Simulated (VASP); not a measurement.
Method: PBEsol GGA, VASP's PBE PAW potentials (set 64) (plane waves; VASP).

The input files of a VASP run:

File POSCAR:
```
PbTe
1.0
  0.0000000000   2.8148701718   2.8148701718
  2.8148701718   0.0000000000   2.8148701718
  2.8148701718   2.8148701718   0.0000000000
Te Pb
1 1
Cartesian
  2.8148701718   2.8148701718   2.8148701718
  0.0000000000   0.0000000000   0.0000000000
```

INCAR:
```
! general
SYSTEM   =  PbTe
PREC     =  Accurate
ENCUT    =  500
LREAL    =  .False.
LASPH    =  .True.

! electronic loop
EDIFF    =  1E-6
NELM     =  100
ALGO     =  Normal
LMAXMIX  =  4

! smearing
ISMEAR   =  1
SIGMA    =  0.1

! functional
GGA      =  PS

! ions
IBRION   =  2
NSW      =  40
ISIF     =  3
EDIFFG   =  -0.02
PSTRESS  =  450

! output
LWAVE    =  .False.
LCHARG   =  .False.
```

KPOINTS:
```
K-points
0
gamma
 11 11 11
0 0 0
```

POTCAR, in this order: Te Pb_d (PBE.64 set). Program: vasp_std.

What VASP printed:

**OUTCAR**
```
 ion  position               nearest neighbor table
   1  0.500  0.500  0.500-   2 2.81   2 2.81   2 2.81   2 2.81   2 2.81   2 2.81
   2  0.000  0.000  0.000-   1 2.81   1 2.81   1 2.81   1 2.81   1 2.81   1 2.81
  LATTYP: Found a face centered cubic cell.
 ALAT       =     5.6297403436
 Subroutine PRICEL returns:
 Original cell was already a primitive cell.
 Subroutine GETGRP returns: Found 48 space group operations
The static configuration has the point symmetry O_h .
The dynamic configuration has the point symmetry O_h .
 Subroutine INISYM returns: Found 48 space group operations
 Subroutine IBZKPT returns following result:
 Found     56 irreducible k-points:

 Following reciprocal coordinates:
            Coordinates               Weight
  0.000000  0.000000  0.000000      1.000000
  0.090909  0.000000  0.000000      8.000000
  0.181818  0.000000  0.000000      8.000000
  0.272727  0.000000  0.000000      8.000000
  0.363636  0.000000  0.000000      8.000000
  0.454545  0.000000  0.000000      8.000000
  0.090909  0.090909  0.000000      6.000000
  0.181818  0.090909  0.000000     24.000000
  0.272727  0.090909  0.000000     24.000000
  0.363636  0.090909  0.000000     24.000000
  0.454545  0.090909  0.000000     24.000000
 -0.454545  0.090909  0.000000     24.000000
 -0.363636  0.090909  0.000000     24.000000
 -0.272727  0.090909  0.000000     24.000000
 -0.181818  0.090909  0.000000     24.000000
 -0.090909  0.090909  0.000000     12.000000
  0.181818  0.181818  0.000000      6.000000
  0.272727  0.181818  0.000000     24.000000
  0.363636  0.181818  0.000000     24.000000
  0.454545  0.181818  0.000000     24.000000
 -0.454545  0.181818  0.000000     24.000000
 -0.363636  0.181818  0.000000     24.000000
 -0.272727  0.181818  0.000000     24.000000
 -0.181818  0.181818  0.000000     12.000000
...
```

**OSZICAR**
```
       N       E                     dE             d eps       ncg     rms          rms(c)
DAV:   1     0.154581491868E+03    0.15458E+03   -0.95586E+03  1568   0.151E+03
DAV:   2     0.418976733937E+01   -0.15039E+03   -0.14752E+03  1616   0.361E+02
DAV:   3    -0.594790110894E+01   -0.10138E+02   -0.99505E+01  2096   0.967E+01
DAV:   4    -0.616018203745E+01   -0.21228E+00   -0.21216E+00  1864   0.155E+01
DAV:   5    -0.616869158744E+01   -0.85095E-02   -0.85093E-02  2360   0.297E+00    0.106E+01
DAV:   6    -0.610561876048E+01    0.63073E-01   -0.70715E-02  2284   0.391E+00    0.651E+00
DAV:   7    -0.608842304940E+01    0.17196E-01   -0.58575E-02  2242   0.259E+00    0.432E-01
DAV:   8    -0.608685337726E+01    0.15697E-02   -0.90175E-03  2024   0.139E+00    0.260E-01
DAV:   9    -0.608691515944E+01   -0.61782E-04   -0.66961E-04  1916   0.198E-01    0.725E-02
DAV:  10    -0.608690730189E+01    0.78576E-05   -0.18941E-05  2074   0.461E-02    0.186E-02
DAV:  11    -0.608690686607E+01    0.43582E-06   -0.39310E-06  1832   0.131E-02
   1 F= 0.64418227E+01 E0= 0.64419590E+01  d E =0.644182E+01
```

OUTCAR:
```
------------------------ aborting loop because EDIFF is reached ----------------------------------------
  FORCE on cell =-STRESS in cart. coord.  units (eV):
  Direction    XX          YY          ZZ          XY          YZ          ZX
  --------------------------------------------------------------------------------------
  Total       12.5518919     12.5518919     12.5518919      0.0000000      0.0000000      0.0000000
  in kB      450.8319319    450.8319319    450.8319319      0.0000000      0.0000000      0.0000000
  external PRESSURE =       0.8319319 kB  Pullay stress =     450.0000000 kB
  volume of cell :       44.61
      direct lattice vectors                 reciprocal lattice vectors
     0.000000000  2.814870172  2.814870172    -0.177628086  0.177628086  0.177628086
     2.814870172  0.000000000  2.814870172     0.177628086 -0.177628086  0.177628086
     2.814870172  2.814870172  0.000000000     0.177628086  0.177628086 -0.177628086
  FREE ENERGIE OF THE ION-ELECTRON SYSTEM (eV)
  ---------------------------------------------------
  free  energy   TOTEN  =        -6.0869068661 eV

  energy  without entropy=       -6.0864977478  energy(sigma->0) =       -6.08677049
  enthalpy is  TOTEN    =         6.4418226712 eV   P V=       12.5287295373

 reached required accuracy - stopping structural energy minimisation
```
(Selected blocks of OUTCAR.)

**OUTCAR**
```
 val. band max:       12.0021614773   @ k =  -0.2727   0.0909   0.0000

 cond. band min:      12.1813032538   @ k =  -0.3636   0.0909   0.0000


 Fermi energy:        12.0077037979

 k-point     1 :       0.0000    0.0000    0.0000
  band No.  band energies     occupation
      1      -5.9738      2.00000
      2      -5.9738      2.00000
      3      -5.9154      2.00000
      4      -5.9154      2.00000
      5      -5.9154      2.00000
      6      -4.4297      2.00000
      7       7.9891      2.00000
      8       8.8558      2.00000
      9       8.8558      2.00000
     10       8.8558      2.00000
     11      16.3262      0.00000
     12      16.3262      0.00000
     13      16.3262      0.00000
     14      16.7227      0.00000

 k-point     2 :       0.0909    0.0000    0.0000
  band No.  band energies     occupation
      1      -5.9810      2.00000
      2      -5.9810      2.00000
      3      -5.9162      2.00000
      4      -5.9100      2.00000
      5      -5.9100      2.00000
      6      -4.3115      2.00000
      7       6.6684      2.00000
      8       8.8989      2.00000
      9       8.8989      2.00000
     10       9.9650      2.00000
     11      15.4239      0.00000
     12      15.7021      0.00000
     13      15.7021      0.00000
     14      16.4219      0.00000

 k-point     3 :       0.1818    0.0000    0.0000
  band No.  band energies     occupation
      1      -6.0026      2.00000
      2      -6.0026      2.00000
      3      -5.9196      2.00000
      4      -5.8932      2.00000
      5      -5.8932      2.00000
      6      -3.9577      2.00000
      7       4.9389      2.00000
      8       9.0304      2.00000
      9       9.0304      2.00000
     10      10.9993      2.00000
     11      14.3526      0.00000
     12      14.6006      0.00000
     13      14.6006      0.00000
     14      16.4499      0.00000

 k-point     4 :       0.2727    0.0000    0.0000
  band No.  band energies     occupation
...
```

Unless said otherwise, spin-orbit coupling is left out, though it shifts the bands of the heavy elements here.

The compound is PbTe in the rock salt structure. It was relaxed under an external pressure of 45 GPa with its cubic symmetry kept. The run gives a metal: the "val. band max" and "cond. band min" in the log are levels of the k-mesh on either side of the Fermi energy, and their difference is no band gap. At this pressure the structure is hypothetical: real PbTe leaves rock salt for other phases at far lower pressure.
